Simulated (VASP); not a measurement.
Computed with LDA (Ceperley-Alder, Perdew-Zunger), VASP's LDA PAW potentials (set 64) (plane waves; VASP).

Input for VASP

File KPOINTS:
```
K-points
0
Gamma
 9 9 9
```

KPOINTS_OPT:
```
k-points along high-symmetry lines
16
Line-mode
Reciprocal
  0.000000   0.000000   0.000000 ! GAMMA
  0.500000   0.000000   0.500000 ! X

  0.500000   0.000000   0.500000 ! X
  0.625000   0.250000   0.625000 ! U

  0.375000   0.375000   0.750000 ! K
  0.000000   0.000000   0.000000 ! GAMMA

  0.000000   0.000000   0.000000 ! GAMMA
  0.500000   0.500000   0.500000 ! L

  0.500000   0.500000   0.500000 ! L
  0.500000   0.250000   0.750000 ! W

  0.500000   0.250000   0.750000 ! W
  0.500000   0.000000   0.500000 ! X
```

### INCAR
```
# general
SYSTEM  = PbSe
PREC    = Accurate
ENCUT   = 400   # plane-wave cut-off (eV)
LREAL   = .FALSE.
LASPH   = .TRUE.

# electronic loop
EDIFF   = 1E-7   # SCF stop (eV)
NELM    = 100   # most electronic steps
ALGO    = Normal   # blocked Davidson
LMAXMIX = 4

# smearing
ISMEAR  = 0   # Gaussian
SIGMA   = 0.05   # width (eV)

# ions
ISIF    = 2   # forces and stress, cell fixed

# output
LWAVE   = .TRUE.
LCHARG  = .FALSE.
LORBIT  = 11
```

### POSCAR
```
PbSe
1
    0.0000000000     2.9597909820     2.9597909820
    2.9597909820     0.0000000000     2.9597909820
    2.9597909820     2.9597909820     0.0000000000
Pb Se
1 1
Direct
  0.0000000000   0.0000000000   0.0000000000
  0.5000000000   0.5000000000   0.5000000000
```

POTCAR, in this order: Pb_d Se (LDA.64 set). Program: vasp_std.

Output of the run:

File OSZICAR:
```
       N       E                     dE             d eps       ncg     rms          rms(c)
DAV:   1     0.146999979676E+03    0.14700E+03   -0.86107E+03   988   0.125E+03
DAV:   2     0.163927875660E+01   -0.14536E+03   -0.14235E+03  1010   0.334E+02
DAV:   3    -0.941293431640E+01   -0.11052E+02   -0.10884E+02  1298   0.985E+01
DAV:   4    -0.964446907914E+01   -0.23153E+00   -0.23139E+00  1042   0.171E+01
DAV:   5    -0.965212931198E+01   -0.76602E-02   -0.76601E-02  1354   0.299E+00    0.315E+00
DAV:   6    -0.942814704612E+01    0.22398E+00   -0.56144E-01  1490   0.680E+00    0.191E+00
DAV:   7    -0.941768382426E+01    0.10463E-01   -0.92295E-02  1116   0.185E+00    0.912E-01
DAV:   8    -0.941637788063E+01    0.13059E-02   -0.80258E-03  1168   0.119E+00    0.669E-02
DAV:   9    -0.941618256320E+01    0.19532E-03   -0.13098E-03  1470   0.433E-01    0.429E-02
DAV:  10    -0.941619124439E+01   -0.86812E-05   -0.85438E-05  1040   0.778E-02    0.148E-02
DAV:  11    -0.941618821526E+01    0.30291E-05   -0.19600E-05  1392   0.515E-02    0.813E-03
DAV:  12    -0.941618827261E+01   -0.57350E-07   -0.18381E-06  1300   0.169E-02    0.163E-03
DAV:  13    -0.941618825373E+01    0.18880E-07   -0.62820E-08   598   0.393E-03
   1 F= -.94161883E+01 E0= -.94161883E+01  d E =-.533183E-13
       N       E                     dE             ncg
       N       E                     dE             ncg
       N       E                     dE             ncg
```

File OUTCAR:
```
------------------------ aborting loop because EDIFF is reached ----------------------------------------
  FORCE on cell =-STRESS in cart. coord.  units (eV):
  Direction    XX          YY          ZZ          XY          YZ          ZX
  --------------------------------------------------------------------------------------
  Total        1.3424984      1.3424984      1.3424984     -0.0000000     -0.0000000      0.0000000
  in kB       41.4773738     41.4773738     41.4773738     -0.0000000     -0.0000000      0.0000000
  external PRESSURE =      41.4773738 kB  Pullay stress =       0.0000000 kB
  volume of cell :       51.86
      direct lattice vectors                 reciprocal lattice vectors
     0.000000000  2.959790982  2.959790982    -0.168930848  0.168930848  0.168930848
     2.959790982  0.000000000  2.959790982     0.168930848 -0.168930848  0.168930848
     2.959790982  2.959790982  0.000000000     0.168930848  0.168930848 -0.168930848
  FREE ENERGIE OF THE ION-ELECTRON SYSTEM (eV)
  ---------------------------------------------------
  free  energy   TOTEN  =        -9.4161882537 eV

  energy  without entropy=       -9.4161882537  energy(sigma->0) =       -9.41618825

 total charge

# of ion       s       p       d       tot
------------------------------------------
    1        1.468   0.619   9.845  11.932
    2        1.478   2.348   0.026   3.852
--------------------------------------------------
tot          2.946   2.967   9.872  15.784
```
(Selected blocks of OUTCAR.)

The compound is PbSe in the rock salt structure. This cell is one point of a volume scan, at 0.94 of the reference volume.
